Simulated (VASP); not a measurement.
VASP runs on ZrS$_{2}$ (atoms displaced from the space group 164 structure) share one base input (PBE GGA, plane waves, VASP's PBE PAW potentials (set 64)) and change the settings named in each case.

**POSCAR**
```
ZrS2
1.0
  1.8009650000  -3.1663220000   0.0000000000
  1.8009650000   3.1663220000   0.0000000000
  0.0000000000   0.0000000000   5.7947140000
Zr S
1 2
Cartesian
  0.0000000000   0.0000000000   0.0000000000
  1.8009650000   1.0554427775   1.4486785000
  1.8624571490  -1.0554427775   4.3460355000
```

File KPOINTS:
```
Automatic mesh
0
Gamma
6 6 4
0 0 0
```

### INCAR
```
# general
SYSTEM   =  ZrS2
PREC     =  Accurate
ENCUT    =  400
LREAL    =  .FALSE.
LASPH    =  .TRUE.

# electronic loop
EDIFF    =  1E-6
NELM     =  100
ALGO     =  Normal
LMAXMIX  =  4

# smearing
ISMEAR   =  0
SIGMA    =  0.05

# functional
GGA      =  PE

# ions
ISIF     =  2

# output
LWAVE    =  .FALSE.
LCHARG   =  .FALSE.
```

POTCAR, in this order: Zr_sv S (PBE.64 set). Program: vasp_std.

| change | E(σ→0) (eV/atom) | pressure (GPa) | largest force (eV/Å) | gap on the mesh (eV) | −TS (eV) |
|---|---|---|---|---|---|
| base run | -7.1170 | 3.81 | 0.380 | 0.75 | 0.0000 |
| ISMEAR = 2, SIGMA = 0.3 | -7.1168 | 3.82 | 0.379 | 0.75 | 0.0008 |
| ISMEAR = -1 | -7.1170 | 3.81 | 0.380 | 0.75 | 0.0000 |
| ISMEAR = 1, SIGMA = 0.01 | -7.1170 | 3.81 | 0.380 | 0.75 | 0.0000 |
| ISMEAR = -1, SIGMA = 0.5 | -7.0686 | 4.28 | 0.518 | 0.89 | -0.7861 |
| SIGMA = 0.5 | -7.1146 | 3.79 | 0.393 | 0.76 | -0.0246 |
| ISMEAR = -1, SIGMA = 0.3 | -7.1048 | 3.84 | 0.424 | 0.79 | -0.1594 |
| ISMEAR = -5, SIGMA removed | -7.1170 | 3.81 | 0.380 | 0.75 | 0.0000 |
| ISMEAR = -4, SIGMA removed | -7.1170 | 3.81 | 0.380 | 0.75 | 0.0000 |

Left out are runs that ran out of time, are held back, or changed the cell or the kind of run, fixed moments of cells without a moment, rows past the twelfth, gaps on odd meshes, pressures of charged cells and columns that move by less than the noise.

The compound is ZrS2 in the 1T layered structure. The cell was not relaxed at this level, it is distorted from the ideal structure.
